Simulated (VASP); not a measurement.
Level of theory: PBEsol GGA, VASP's PBE PAW potentials (set 64) (plane waves; VASP 6.6.1).

Gaps are without spin-orbit coupling.

```
Item                                                  Result
---------------------------------------------  -------------
volume per atom                                29.50 Å³/atom
band gap (over mesh and band path)                   0.33 eV
smallest direct gap (over mesh and band path)        0.33 eV
```

Problem. Which relaxed crystal gives these values?
A. Na2Te, Fm-3m (225)
B. Cd4TeSe3, Pmm2 (25)
C. SiC, P6_3mc (186)
D. AgCl, Fm-3m (225)

Solution. B, Cd4TeSe3, Pmm2 (25)
